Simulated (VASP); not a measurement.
Level of theory: PBEsol GGA, VASP's PBE PAW potentials (set 64) (plane waves; VASP 6.6.1).

The input files of a VASP run:

KPOINTS:
```
Automatic mesh
0
Gamma
13 13 11
0 0 0
```

### POSCAR
```
MoP
1
    3.3098060000     0.0000000000     0.0000000000
   -1.6549030000     2.8663760000     0.0000000000
    0.0000000000     0.0000000000     3.2561090000
Mo P
1 1
Direct
  0.0000000000   0.0000000000   0.0000000000
  0.3333330000   0.6666670000   0.5000000000
```

**INCAR**
```
# general
SYSTEM   =  MoP
PREC     =  Accurate
ENCUT    =  300
LREAL    =  .False.
LASPH    =  .True.

# electronic loop
EDIFF    =  1E-6
NELM     =  100
ALGO     =  Normal
LMAXMIX  =  4

# smearing
ISMEAR   =  1
SIGMA    =  0.1

# functional
GGA      =  PS

# ions
ISIF     =  2

# output
LWAVE    =  .False.
LCHARG   =  .False.
```

POTCAR, in this order: Mo_sv P (PBE.64 set). Program: vasp_std.

At this cut-off the stress carries a Pulay error, which pulls relaxed volumes low. Gaps are read on the run's mesh, which can miss a band edge.

Predict the energy per atom (σ→0), pressure, band gap (on the k-mesh).

```
Quantity                                                    Result
------------------------  ----------------------------------------
energy per atom (σ→0)                               -9.450 eV/atom
band gap (on the k-mesh)  none (metal, semimetal or under 0.01 eV)
pressure                                               -176.2 kbar
```

File OSZICAR:
```
...
DAV:   7    -0.189172393865E+02    0.68813E-01   -0.37731E-01  3406   0.519E+00    0.333E+00
DAV:   8    -0.188996610644E+02    0.17578E-01   -0.49179E-02  3771   0.184E+00    0.312E-01
DAV:   9    -0.188994066707E+02    0.25439E-03   -0.96896E-04  3726   0.355E-01    0.192E-01
DAV:  10    -0.188993588916E+02    0.47779E-04   -0.29521E-04  3716   0.187E-01    0.364E-02
DAV:  11    -0.188993543087E+02    0.45828E-05   -0.44456E-05  3526   0.676E-02    0.170E-02
DAV:  12    -0.188993531037E+02    0.12050E-05   -0.48798E-06  3351   0.186E-02    0.252E-03
DAV:  13    -0.188993530488E+02    0.54902E-07   -0.15991E-07  1653   0.310E-03
   1 F= -.18899353E+02 E0= -.18899114E+02  d E =-.717927E-03
```

The structure comes from a computed database's MoP entry; how it stands against other phases isn't given here. Its cell was scaled and not relaxed at this level: it is stretched, hence the large negative pressure. The run is one of a series of settings (KPOINTS 13×13×11 Γ-centred mesh against the base run), some of them coarse on purpose. The electron count is odd and the run is not spin-polarised, which forces a metal.
